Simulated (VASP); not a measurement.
Data:

```
RbCl
1.0
    0.00000     3.19171     3.19171
    3.19171     0.00000     3.19171
    3.19171     3.19171     0.00000
Rb Cl
1 1
Direct
  0.00000   0.00000   0.00000
  0.50000   0.50000   0.50000
```

The numbers are results of LDA (Ceperley-Alder, Perdew-Zunger), VASP's LDA PAW potentials (set 64) (plane waves; VASP), not measurements. Settings: 520 eV cut-off, 8×8×8 Γ-centred mesh, tetrahedra with Blöchl corrections, potentials Rb_sv Cl.

**Question.** Tabulate the total density of states (states/eV per cell) against energy (eV; zero at the valence-band maximum or, without a gap, the Fermi level).

**Answer.** 
```
E (eV) | DOS (states/eV)
    -9.97 |  0.00
    -9.25 |  0.00
    -8.41 |  0.00
    -7.69 | ############################## 20.4
    -6.97 |  0.00
    -6.13 |  0.00
    -5.41 |  0.00
    -4.69 |  0.00
    -3.85 |  0.00
    -3.13 |  0.00
    -2.41 |  0.00
    -1.57 |  0.00
    -0.85 | ##### 3.39
    -0.13 | ########### 7.25
     0.71 |  0.00
     1.43 |  0.00
     2.15 |  0.00
     2.99 |  0.00
     3.71 |  0.00
     4.43 |  0.00
     5.27 |  0.09
     5.99 | # 0.50
     6.71 | ## 1.15
     7.55 | #### 2.69
     8.27 | # 0.88
```
Each row is the density at that single energy, not an average over the interval between rows. Bands narrower than the spacing can be missed or look too heavy, so the rows can't be summed to count electrons.

Within 2 eV below the valence-band maximum the largest weight inside VASP's projection spheres is Cl p.

The compound is RbCl in the rock salt structure. It was relaxed first, which changed the volume by -9 %.
